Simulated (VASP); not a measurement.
OSZICAR of a VASP run on Pd16HO:

File OSZICAR:
```
       N       E                     dE             d eps       ncg     rms          rms(c)
DAV:   1    -0.892751767568E+02   -0.89275E+02   -0.70220E-01  2104   0.256E+00    0.480E+00
DAV:   2    -0.123519003182E+03   -0.34244E+02   -0.69575E+01  2220   0.629E+01    0.391E+01
DAV:   3    -0.905337870120E+02    0.32985E+02   -0.41756E+01  2092   0.325E+01    0.125E+01
DAV:   4    -0.892527656095E+02    0.12810E+01   -0.45455E+00  1528   0.935E+00    0.506E+00
DAV:   5    -0.891866299509E+02    0.66136E-01   -0.57202E-01  1528   0.307E+00    0.304E+00
DAV:   6    -0.891356750653E+02    0.50955E-01   -0.17562E-01  1512   0.197E+00    0.137E+00
DAV:   7    -0.891294993672E+02    0.61757E-02   -0.39172E-02  1532   0.861E-01    0.651E-01
DAV:   8    -0.891271371433E+02    0.23622E-02   -0.10918E-02  1484   0.611E-01    0.303E-01
DAV:   9    -0.891286346004E+02   -0.14975E-02   -0.58434E-03  1492   0.327E-01    0.575E-01
DAV:  10    -0.891285081322E+02    0.12647E-03   -0.86749E-04  1492   0.172E-01    0.556E-01
DAV:  11    -0.891272773125E+02    0.12308E-02   -0.17539E-03  1556   0.148E-01    0.301E-01
DAV:  12    -0.891268166338E+02    0.46068E-03   -0.20349E-03  1644   0.145E-01    0.455E-02
DAV:  13    -0.891268660658E+02   -0.49432E-04   -0.11661E-04  1428   0.512E-02    0.543E-02
DAV:  14    -0.891268781260E+02   -0.12060E-04   -0.41137E-05  1468   0.314E-02    0.698E-02
DAV:  15    -0.891268631663E+02    0.14960E-04   -0.42207E-05  1464   0.267E-02    0.349E-02
DAV:  16    -0.891268611244E+02    0.20419E-05   -0.57170E-05  1508   0.268E-02    0.151E-02
DAV:  17    -0.891268611561E+02   -0.31680E-07   -0.58430E-06   912   0.105E-02
   1 F= -.89126861E+02 E0= -.89121596E+02  d E =-.157967E-01
```

Which electronic solver shows in the log?

It is blocked Davidson (ALGO = Normal, or the opening steps of other solvers). The INCAR had ALGO = Normal.

Can the final energy be trusted as converged?

The run converged. It stopped with EDIFF = 1E-6, NELM = 100 (PBE GGA, plane waves, VASP's PBE PAW potentials (set 64)). This holds for the electronic energy at this fixed geometry: the run is a single static step, and forces of up to 0.19 eV/Å remain, so it isn't the energy of a relaxed structure.

The cell is a thin slab with vacuum, built from Pd (fcc): (111) face, OH adsorbed.
